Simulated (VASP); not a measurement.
Level of theory: PBE GGA, VASP's PBE PAW potentials (set 64) (plane waves; VASP).

Input for VASP

**INCAR**
```
LMAXMIX  =  6   # l cut-off of mixed one-centre charges
LWAVE  =  .False.
ALGO  =  Normal   # blocked Davidson
LCHARG  =  .False.
SIGMA  =  0.01   # width (eV)
NELM  =  100   # most electronic steps
ENCUT  =  300
EDIFF  =  1E-6   # SCF stop (eV)
ISIF  =  2   # forces and stress, cell fixed
ISMEAR  =  -1
SYSTEM  =  HfS2
PREC  =  Accurate
LASPH  =  .True.   # aspherical one-centre terms
GGA  =  PE   # PBE
LREAL  =  .False.   # projection in real space or not
```

### KPOINTS
```
Automatic mesh
0
Gamma
6 6 3
0 0 0
```

File POSCAR:
```
HfS2
1.0
  3.6178220000   0.0000000000   0.0000000000
 -1.8089110000   3.1331260000   0.0000000000
  0.0000000000   0.0000000000   6.0192270000
Hf S
1 2
Direct
  0.0000000000   0.0000000000   0.0000000000
  0.6666670000   0.3333330000   0.7639500000
  0.3333330000   0.6666670000   0.2360500000
```

POTCAR, in this order: Hf_pv S (PBE.64 set). Program: vasp_std.

Q: What will the output report for the number of irreducible k-points (NKPTS), largest plane-wave count, number of space-group operations, FFT grid (NGX, NGY, NGZ)?

A: 
```json
{
  "number of irreducible k-points (NKPTS)": "17",
  "largest_plane_wave_count": "814",
  "number_of_space_group_operations": "12",
  "FFT grid (NGX, NGY, NGZ)": "20 × 20 × 36"
}
```

The structure comes from a computed database's HfS2 entry; how it stands against other phases isn't given here. The cell was not relaxed at this level.
